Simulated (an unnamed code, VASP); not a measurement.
# PbS in two plane-wave programs, part 2 of 3

Aim: how closely do two programs agree when they are given the same cell, functional and k mesh? The cell is taken from a series of runs on this material, whose earlier steps may have relaxed, scaled, displaced or heated it; both programs get it as it stands.

VASP 6.6.1 and the unnamed code.

So far: The starting structure; the unnamed code: zone-centre phonons, PBEsol.

### 3. VASP: zone-centre phonons, PBEsol

Level of this step: PBEsol; plane waves and PAW (Pb_d, S) (VASP).

The same cell, functional and mesh now go to VASP, with its own data sets.

Lines of VASP's logs that name or quote its potential files are left out.

INCAR reads:

```
SYSTEM = PbS
PREC = Accurate
ENCUT = 500
EDIFF = 1E-08
NELM = 120
ISMEAR = 0
SIGMA = 0.01
LREAL = .FALSE.
ALGO = Normal
GGA = PS
NBANDS = 26
LORBIT = 11
LWAVE = .FALSE.
LCHARG = .FALSE.
ISIF = 2
IBRION = 8
LASPH = .TRUE.
GGA_COMPAT = .FALSE.
EFERMI = MIDGAP
NELMDL = -8
KPAR = 2
```

POSCAR reads:

```
PbS
1.0
    2.9472499588      2.9472499588      0.0000000000
   -2.9472499588      2.9472499588      0.0000000000
    0.0000000000      0.0000000000     29.7400095600
Pb S
2 2
Direct
    0.0000000000      1.0000000000      0.2213236739
    0.5000000000      0.5000000000      0.3156633760
    0.5000000000      0.5000000000      0.2261371632
    0.0000000000      1.0000000000      0.3108498866
```

KPOINTS reads:

```
Automatic mesh
0
Gamma
8 8 1
0 0 0
```

Potentials, in the order of the species: Pb_d and S (PBE family, release 64).

On the command line:

```console
$ mpirun -np 2 vasp_std
```

Log:

```text
[banner, memory and clock lines left out]
running    2 mpi-ranks, on    1 nodes
 distrk:  each k-point on    1 cores,    2 groups
 distr:  one band on    1 cores,    1 groups

 POSCAR found type information on POSCAR PbS
 POSCAR found :  2 types and       4 ions
|                                                                             |
|               ----> ADVICE to this user running VASP <----                  |
|                                                                             |
|     You enforced a specific xc type in the INCAR file but a different       |
|     [... a line on the potential file left out ...]
|     I HOPE YOU KNOW WHAT YOU ARE DOING!                                     |
|                                                                             |

 LDA part: xc-table for (Slater+PW92), standard interpolation
 POSCAR, INCAR and KPOINTS ok, starting setup
 FFT: planning ... GRIDC
 FFT: planning ... GRID_SOFT
 FFT: planning ... GRID
 WAVECAR not read
 entering main loop
       N       E                     dE             d eps       ncg     rms          rms(c)
DAV:   1     0.371153871793E+03    0.37115E+03   -0.14986E+04   892   0.111E+03
DAV:   2     0.298352959569E+02   -0.34132E+03   -0.33619E+03   978   0.320E+02
DAV:   3    -0.180825242991E+02   -0.47918E+02   -0.46956E+02  1072   0.142E+02
DAV:   4    -0.195339593293E+02   -0.14514E+01   -0.14439E+01   970   0.326E+01
DAV:   5    -0.195786804422E+02   -0.44721E-01   -0.44685E-01  1086   0.569E+00
DAV:   6    -0.195802411708E+02   -0.15607E-02   -0.15606E-02  1094   0.107E+00
DAV:   7    -0.195802841462E+02   -0.42975E-04   -0.42975E-04  1178   0.145E-01
DAV:   8    -0.195802850485E+02   -0.90230E-06   -0.90220E-06  1114   0.189E-02    0.651E+00
DAV:   9    -0.185831022208E+02    0.99718E+00   -0.26079E+00  1036   0.112E+01    0.419E+00
DAV:  10    -0.185568542098E+02    0.26248E-01   -0.59460E-01  1000   0.320E+00    0.213E+00
DAV:  11    -0.185382666309E+02    0.18588E-01   -0.11510E-01  1090   0.254E+00    0.470E-01
DAV:  12    -0.185339018746E+02    0.43648E-02   -0.23166E-02  1054   0.114E+00    0.133E-01
DAV:  13    -0.185315117096E+02    0.23902E-02   -0.37539E-03  1016   0.331E-01    0.650E-02
DAV:  14    -0.185306825163E+02    0.82919E-03   -0.20208E-03   966   0.168E-01    0.553E-02
[...]
DAV:  23    -0.185340398977E+02   -0.26842E-04   -0.12974E-06   788   0.288E-03    0.838E-04
DAV:  24    -0.185340456941E+02   -0.57965E-05   -0.20852E-07   890   0.142E-03    0.665E-04
DAV:  25    -0.185340497476E+02   -0.40535E-05   -0.34509E-08   818   0.818E-04    0.327E-04
DAV:  26    -0.185340511827E+02   -0.14351E-05   -0.20761E-08   756   0.466E-04    0.207E-04
DAV:  27    -0.185340515161E+02   -0.33339E-06   -0.20826E-09   718   0.343E-04    0.789E-05
DAV:  28    -0.185340515903E+02   -0.74258E-07    0.87372E-11   608   0.145E-04    0.457E-05
DAV:  29    -0.185340516097E+02   -0.19393E-07    0.75363E-10   730   0.797E-05    0.214E-05
DAV:  30    -0.185340516177E+02   -0.79940E-08    0.79221E-10   600   0.502E-05
   1 F= -.18534052E+02 E0= -.18534052E+02  d E =0.000000E+00
 Linear response reoptimize wavefunctions to high precision
DAV:   1    -0.185340516206E+02   -0.28786E-08    0.81708E-10   618   0.325E-05
DAV:   2    -0.185340516206E+02   -0.54570E-11    0.84627E-10   550   0.175E-05
 Linear response DOF=           4
 Linear response progress:
  Degree of freedom:   1/  4
       N       E                     dE             d eps       ncg     rms          rms(c)
RMM:   1    -0.330181118235E+00   -0.33018E+00   -0.19876E-01  1608   0.460E+00
RMM:   2    -0.331892604159E+00   -0.17115E-02   -0.15406E-02  1697   0.949E-01    0.667E-02
RMM:   3    -0.331952456133E+00   -0.59852E-04   -0.18554E-03  1899   0.280E-01    0.402E-02
RMM:   4    -0.331610311909E+00    0.34214E-03   -0.18914E-04  1816   0.102E-01    0.631E-03
RMM:   5    -0.331628408957E+00   -0.18097E-04   -0.37758E-05  1944   0.352E-02    0.331E-03
RMM:   6    -0.331655515544E+00   -0.27107E-04   -0.10848E-05  1946   0.157E-02    0.111E-03
RMM:   7    -0.331664420236E+00   -0.89047E-05   -0.40044E-06  2019   0.566E-03    0.610E-04
RMM:   8    -0.331664935058E+00   -0.51482E-06   -0.16500E-06  1864   0.226E-03    0.123E-04
RMM:   9    -0.331665150599E+00   -0.21554E-06   -0.10232E-06  1952   0.111E-03    0.464E-05
RMM:  10    -0.331664854973E+00    0.29563E-06   -0.51834E-07  1930   0.636E-04    0.165E-05
RMM:  11    -0.331664940606E+00   -0.85633E-07   -0.61553E-07  1980   0.445E-04    0.594E-06
RMM:  12    -0.331664950649E+00   -0.10043E-07   -0.33531E-07  2046   0.352E-04    0.364E-06
RMM:  13    -0.331664965559E+00   -0.14910E-07   -0.30784E-07  2052   0.305E-04    0.128E-06
RMM:  14    -0.331664964120E+00    0.14395E-08   -0.22298E-07  2056   0.276E-04    0.669E-07
RMM:  15    -0.331664971791E+00   -0.76712E-08   -0.28843E-07  1728   0.262E-04    0.410E-07
RMM:  16    -0.331664973675E+00   -0.18847E-08   -0.24527E-07  1712   0.255E-04    0.163E-07
RMM:  17    -0.331664975792E+00   -0.21166E-08   -0.25619E-07  1642   0.251E-04    0.118E-07
RMM:  18    -0.331664976182E+00   -0.39015E-09   -0.24644E-07  1613   0.249E-04    0.980E-08
 first order change of Fermi-energy   0.24842E-03
 force on displaced ion       1 direction 1 :  -0.835   0.000   0.001
 Linear response progress:
  Degree of freedom:   2/  4
       N       E                     dE             d eps       ncg     rms          rms(c)
RMM:   1    -0.361182731893E+00   -0.36118E+00   -0.20454E-01  1180   0.449E+00
RMM:   2    -0.362738847549E+00   -0.15561E-02   -0.18148E-02  1206   0.102E+00    0.102E-01
RMM:   3    -0.362650550232E+00    0.88297E-04   -0.25239E-03  1400   0.324E-01    0.587E-02
RMM:   4    -0.362487666992E+00    0.16288E-03   -0.38260E-04  1384   0.126E-01    0.267E-02
RMM:   5    -0.362507316417E+00   -0.19649E-04   -0.50105E-05  1359   0.498E-02    0.800E-03
RMM:   6    -0.362543513837E+00   -0.36197E-04   -0.22884E-05  1414   0.235E-02    0.303E-03
RMM:   7    -0.362572334492E+00   -0.28821E-04   -0.60277E-06  1377   0.108E-02    0.147E-03
RMM:   8    -0.362591199010E+00   -0.18865E-04   -0.29952E-06  1363   0.579E-03    0.594E-04
RMM:   9    -0.362599845228E+00   -0.86462E-05   -0.50921E-06  1378   0.270E-03    0.401E-04
RMM:  10    -0.362607823552E+00   -0.79783E-05   -0.13100E-06  1332   0.223E-03    0.190E-04
RMM:  11    -0.362612000181E+00   -0.41766E-05   -0.16686E-06  1435   0.152E-03    0.138E-04
RMM:  12    -0.362612617737E+00   -0.61756E-06    0.46592E-06  1401   0.109E-03    0.723E-05
RMM:  13    -0.362612789368E+00   -0.17163E-06    0.22723E-06  1441   0.790E-04    0.504E-05
RMM:  14    -0.362613472155E+00   -0.68279E-06    0.18393E-06  1477   0.687E-04    0.287E-05
[...]
RMM:  19    -0.362613754340E+00   -0.21682E-07   -0.85614E-07  1541   0.410E-04    0.178E-06
RMM:  20    -0.362613737741E+00    0.16599E-07   -0.37329E-07  1499   0.402E-04    0.129E-06
RMM:  21    -0.362613748688E+00   -0.10947E-07   -0.51438E-07  1525   0.393E-04    0.526E-07
RMM:  22    -0.362613748722E+00   -0.34154E-10   -0.39551E-07  1431   0.388E-04    0.269E-07
RMM:  23    -0.362613750277E+00   -0.15546E-08   -0.46764E-07  1427   0.386E-04    0.154E-07
RMM:  24    -0.362613749219E+00    0.10579E-08   -0.43378E-07  1259   0.385E-04    0.117E-07
RMM:  25    -0.362613752048E+00   -0.28292E-08   -0.45508E-07  1258   0.384E-04    0.116E-07
RMM:  26    -0.362613750451E+00    0.15976E-08   -0.45466E-07  1247   0.384E-04    0.665E-08
 first order change of Fermi-energy  -0.65026E+00
 force on displaced ion       1 direction 3 :   0.000   0.000  -6.963
 Linear response progress:
  Degree of freedom:   3/  4
       N       E                     dE             d eps       ncg     rms          rms(c)
RMM:   1    -0.110046145812E+00   -0.11005E+00   -0.35021E-03  2234   0.140E+00
RMM:   2    -0.105285185947E+00    0.47610E-02   -0.36662E-03  1744   0.423E-01    0.127E-01
RMM:   3    -0.105772502263E+00   -0.48732E-03   -0.90310E-04  1894   0.186E-01    0.352E-02
RMM:   4    -0.105982332952E+00   -0.20983E-03   -0.12711E-04  1856   0.657E-02    0.163E-02
RMM:   5    -0.106108864359E+00   -0.12653E-03   -0.32017E-05  1903   0.316E-02    0.908E-03
RMM:   6    -0.106111831169E+00   -0.29668E-05   -0.31314E-06  1974   0.120E-02    0.232E-03
RMM:   7    -0.106115130941E+00   -0.32998E-05   -0.30138E-07  1953   0.360E-03    0.132E-03
RMM:   8    -0.106118988608E+00   -0.38577E-05   -0.28123E-07  1867   0.166E-03    0.102E-04
RMM:   9    -0.106118434546E+00    0.55406E-06   -0.17956E-07  2075   0.815E-04    0.498E-05
RMM:  10    -0.106118208566E+00    0.22598E-06   -0.14854E-07  1951   0.401E-04    0.210E-05
RMM:  11    -0.106118386965E+00   -0.17840E-06   -0.15645E-07  2067   0.255E-04    0.222E-05
RMM:  12    -0.106118352714E+00    0.34252E-07   -0.16692E-07  2065   0.174E-04    0.303E-06
RMM:  13    -0.106118323837E+00    0.28877E-07   -0.14229E-07  2058   0.149E-04    0.299E-06
RMM:  14    -0.106118334403E+00   -0.10566E-07   -0.12704E-07  1812   0.139E-04    0.881E-07
RMM:  15    -0.106118337987E+00   -0.35841E-08   -0.16660E-07  1580   0.136E-04    0.224E-07
RMM:  16    -0.106118337484E+00    0.50354E-09   -0.19815E-07  1482   0.134E-04    0.168E-07
RMM:  17    -0.106118337708E+00   -0.22380E-09   -0.18452E-07  1418   0.133E-04    0.114E-07
RMM:  18    -0.106118337492E+00    0.21620E-09   -0.17561E-07  1401   0.133E-04    0.128E-07
RMM:  19    -0.106118337015E+00    0.47636E-09   -0.19234E-07  1400   0.132E-04    0.867E-08
 first order change of Fermi-energy  -0.34025E-03
 force on displaced ion       3 direction 1 :  -1.629   0.000  -0.005
 Linear response progress:
  Degree of freedom:   4/  4
       N       E                     dE             d eps       ncg     rms          rms(c)
RMM:   1    -0.129984342693E+00   -0.12998E+00    0.19641E-02  1519   0.158E+00
RMM:   2    -0.126829515664E+00    0.31548E-02   -0.30970E-03  1243   0.539E-01    0.139E-01
RMM:   3    -0.127313572544E+00   -0.48406E-03   -0.16957E-03  1379   0.212E-01    0.406E-02
RMM:   4    -0.127393538475E+00   -0.79966E-04   -0.22829E-04  1398   0.847E-02    0.240E-02
RMM:   5    -0.127425087372E+00   -0.31549E-04   -0.49319E-05  1352   0.380E-02    0.124E-02
RMM:   6    -0.127420586289E+00    0.45011E-05   -0.96808E-06  1422   0.182E-02    0.463E-03
RMM:   7    -0.127418062575E+00    0.25237E-05   -0.11392E-06  1249   0.513E-03    0.166E-03
RMM:   8    -0.127420956276E+00   -0.28937E-05    0.37401E-08  1304   0.290E-03    0.337E-04
RMM:   9    -0.127421431394E+00   -0.47512E-06   -0.50776E-08  1284   0.155E-03    0.210E-04
RMM:  10    -0.127420819241E+00    0.61215E-06   -0.55935E-08  1319   0.106E-03    0.119E-04
RMM:  11    -0.127420636178E+00    0.18306E-06    0.20820E-07  1393   0.579E-04    0.717E-05
RMM:  12    -0.127420200254E+00    0.43592E-06   -0.20972E-07  1348   0.518E-04    0.332E-05
RMM:  13    -0.127420209206E+00   -0.89517E-08   -0.17770E-07  1399   0.294E-04    0.229E-05
RMM:  14    -0.127420199497E+00    0.97087E-08   -0.54193E-08  1418   0.267E-04    0.131E-05
 first order change of Fermi-energy  -0.19500E+00
 force on displaced ion       3 direction 3 :  -0.000  -0.000  -5.996
 Linear response finished
```

(Continued in part 3 of 3.)

[Lines on the potential files, build, host, timing and source positions are cut from VASP's logs without a mark.]

[Logs are printed without paths, hosts, clocks, repeated set-up lines and the standing remarks that a program may print on its own settings, such as how far it seeks lower states.]

[Hosts, paths, dates, database ids (printed as entryN), source tags and the programs' standing remarks are cut or masked in the printed files.]

[VASP runs that did not converge can be left out without a line of their own.]
